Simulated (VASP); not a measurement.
These are revPBE GGA, VASP's PBE PAW potentials (set 64) (plane waves; VASP 6.6.1) values and carry that method's errors.

VASP ran on this input.

File KPOINTS:
```
Automatic mesh
0
Gamma
11 11 11
0 0 0
```

INCAR:
```
SYSTEM = SrO
PREC = Accurate; ENCUT = 400; LREAL = .FALSE.
LASPH = .TRUE.
EDIFF = 1E-6; NELM = 100; ALGO = Normal
LMAXMIX = 4
ISMEAR = 0; SIGMA = 0.02
GGA = RE
ISIF = 2
LWAVE = .FALSE.; LCHARG = .FALSE.; LORBIT = 11
NEDOS = 601
```

### POSCAR
```
SrO
1
    0.0000000000     2.6031630000     2.6031630000
    2.6031630000     0.0000000000     2.6031630000
    2.6031630000     2.6031630000     0.0000000000
Sr O
1 1
Direct
  0.5000000000   0.5000000000   0.5000000000
  0.0000000000   0.0000000000   0.0000000000
```

POTCAR, in this order: Sr_sv O (PBE.64 set). Program: vasp_std.

The resulting files:

OSZICAR:
```
       N       E                     dE             d eps       ncg     rms          rms(c)
DAV:   1     0.560764534759E+02    0.56076E+02   -0.69246E+03  1348   0.102E+03
DAV:   2    -0.105537472602E+02   -0.66630E+02   -0.61602E+02  1868   0.215E+02
DAV:   3    -0.135795656344E+02   -0.30258E+01   -0.30119E+01  2056   0.412E+01
DAV:   4    -0.136138548133E+02   -0.34289E-01   -0.34284E-01  1708   0.339E+00
DAV:   5    -0.136141182118E+02   -0.26340E-03   -0.26338E-03  1776   0.270E-01    0.155E+01
DAV:   6    -0.115540447907E+02    0.20601E+01   -0.10066E+01  1552   0.232E+01    0.184E+01
DAV:   7    -0.114657680469E+02    0.88277E-01   -0.56779E-01  1676   0.644E+00    0.103E+01
DAV:   8    -0.114732614969E+02   -0.74935E-02   -0.12963E-01  1448   0.407E+00    0.855E-01
DAV:   9    -0.114756499202E+02   -0.23884E-02   -0.15414E-02  1820   0.103E+00    0.236E-01
DAV:  10    -0.114769162210E+02   -0.12663E-02   -0.15962E-03  1404   0.384E-01    0.449E-02
DAV:  11    -0.114771232014E+02   -0.20698E-03   -0.29828E-04  1632   0.148E-01    0.640E-02
DAV:  12    -0.114771525144E+02   -0.29313E-04   -0.50066E-05  1400   0.646E-02    0.322E-02
DAV:  13    -0.114771517931E+02    0.72124E-06   -0.39822E-06  1724   0.236E-02
   1 F= -.11477152E+02 E0= -.11477152E+02  d E =-.559890E-24
```

OUTCAR:
```
------------------------ aborting loop because EDIFF is reached ----------------------------------------
  FORCE on cell =-STRESS in cart. coord.  units (eV):
  Direction    XX          YY          ZZ          XY          YZ          ZX
  --------------------------------------------------------------------------------------
  Total       -0.1448916     -0.1448916     -0.1448916      0.0000000      0.0000000     -0.0000000
  in kB       -6.5799058     -6.5799058     -6.5799058      0.0000000      0.0000000     -0.0000000
  external PRESSURE =      -6.5799058 kB  Pullay stress =       0.0000000 kB
  volume of cell :       35.28
      direct lattice vectors                 reciprocal lattice vectors
     0.000000000  2.603163000  2.603163000    -0.192074027  0.192074027  0.192074027
     2.603163000  0.000000000  2.603163000     0.192074027 -0.192074027  0.192074027
     2.603163000  2.603163000  0.000000000     0.192074027  0.192074027 -0.192074027
  FREE ENERGIE OF THE ION-ELECTRON SYSTEM (eV)
  ---------------------------------------------------
  free  energy   TOTEN  =       -11.4771517931 eV

  energy  without entropy=      -11.4771517931  energy(sigma->0) =      -11.47715179

 total charge

# of ion       s       p       d       tot
------------------------------------------
    1        2.015   5.821   0.241   8.077
    2        1.580   3.432   0.000   5.011
--------------------------------------------------
tot          3.595   9.252   0.241  13.088
```
(Selected blocks of OUTCAR.)

### OUTCAR
```
 val. band max:        1.6174273409   @ k =   0.0000   0.0000   0.0000

 cond. band min:       5.0338356492   @ k =   0.4545   0.4545   0.0000


 Fermi energy:         1.7519794020

 k-point     1 :       0.0000    0.0000    0.0000
  band No.  band energies     occupation
      1     -30.9739      2.00000
      2     -13.4939      2.00000
      3     -12.6525      2.00000
      4     -12.6525      2.00000
      5     -12.6525      2.00000
      6       1.6174      2.00000
      7       1.6174      2.00000
      8       1.6174      2.00000
      9       5.4750      0.00000
     10       7.8009      0.00000
     11       7.8009      0.00000
     12       7.8009      0.00000

 k-point     2 :       0.0909    0.0000    0.0000
  band No.  band energies     occupation
      1     -30.9649      2.00000
      2     -13.7180      2.00000
      3     -12.6584      2.00000
      4     -12.6584      2.00000
      5     -12.4498      2.00000
      6       1.3748      2.00000
      7       1.5190      2.00000
      8       1.5190      2.00000
      9       5.8512      0.00000
     10       7.7148      0.00000
     11       7.9561      0.00000
     12       7.9561      0.00000

 k-point     3 :       0.1818    0.0000    0.0000
  band No.  band energies     occupation
      1     -30.9407      2.00000
      2     -14.1180      2.00000
      3     -12.6743      2.00000
      4     -12.6743      2.00000
      5     -12.1114      2.00000
      6       0.8328      2.00000
      7       1.2669      2.00000
      8       1.2669      2.00000
      9       6.7652      0.00000
     10       7.6061      0.00000
     11       8.3993      0.00000
     12       8.3993      0.00000

 k-point     4 :       0.2727    0.0000    0.0000
  band No.  band energies     occupation
      1     -30.9086      2.00000
      2     -14.4939      2.00000
      3     -12.6947      2.00000
      4     -12.6947      2.00000
      5     -11.8150      2.00000
      6       0.2697      2.00000
...
```

At this cut-off the stress carries a Pulay error, which pulls relaxed volumes low. The odd mesh skips the X point (0.5, 0.5, 0), where SrO's conduction band has its minimum at this kind of level, so the printed minimum is that of the mesh point nearest X and lies slightly too high.

The structure comes from a computed database's SrO entry; how it stands against other phases isn't given here. The cell was not relaxed at this level. The run is one of a series of settings (NEDOS = 601, KPOINTS 11×11×11 Γ-centred mesh against the base run), some of them coarse on purpose.
